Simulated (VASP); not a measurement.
All values below come from PBE GGA, VASP's PBE PAW potentials (set 64) (plane waves; VASP 6.6.1).

A VASP calculation is set up with these files.

**POSCAR**
```
AuAl2
1
    0.0151395882     3.0279176442     3.0279176442
    3.0279176442     0.0151395882     3.0279176442
    3.0430572324     3.0430572324     0.0000000000
Al Au
2 1
Direct
  0.2500000000   0.2500000000   0.2500000000
  0.7500000000   0.7500000000   0.7500000000
  0.0000000000   0.0000000000   0.0000000000
```

File KPOINTS:
```
Automatic mesh
0
Gamma
8 8 8
0 0 0
```

**INCAR**
```
SIGMA  =  0.1
LMAXMIX  =  6
LASPH  =  .TRUE.
GGA  =  PE   # PBE
EDIFF  =  1E-7
ENCUT  =  480   # plane-wave cut-off (eV)
LCHARG  =  .FALSE.
ALGO  =  Normal
LREAL  =  .FALSE.
SYSTEM  =  AuAl2
NELM  =  100
ISIF  =  2
ISMEAR  =  1   # Methfessel-Paxton
PREC  =  Accurate
LWAVE  =  .FALSE.
```

POTCAR, in this order: Al Au (PBE.64 set). Program: vasp_std.

Unless said otherwise, spin-orbit coupling is left out, though it shifts the bands of the heavy elements here.

Problem. What does the run give for the energy per atom (σ→0), largest force, band gap (on the k-mesh)?

Solution. 
```json
{
 "energy per atom (σ→0)": "-4.009 eV/atom",
 "band gap (on the k-mesh)": "none (metal, semimetal or under 0.01 eV)",
 "largest_force": "0.069 eV/Å"
}
```

### OSZICAR
```
...
DAV:   7    -0.120543305501E+02    0.73132E-01   -0.29377E-01  2428   0.646E+00    0.184E+00
DAV:   8    -0.120272958351E+02    0.27035E-01   -0.27155E-02  2696   0.128E+00    0.410E-01
DAV:   9    -0.120261687979E+02    0.11270E-02   -0.38010E-03  2584   0.738E-01    0.189E-01
DAV:  10    -0.120263189864E+02   -0.15019E-03   -0.25924E-04  2480   0.132E-01    0.361E-02
DAV:  11    -0.120263140372E+02    0.49492E-05   -0.95057E-06  2764   0.280E-02    0.136E-02
DAV:  12    -0.120263159890E+02   -0.19518E-05   -0.46132E-06  2416   0.148E-02    0.311E-03
DAV:  13    -0.120263160356E+02   -0.46573E-07   -0.25316E-07  2316   0.539E-03
   1 F= -.12026316E+02 E0= -.12025631E+02  d E =-.205607E-02
```

The compound is AuAl2 in the fluorite structure. This cell was strained or had an atom moved on purpose. The electron count is odd and the run is not spin-polarised, which forces a metal.
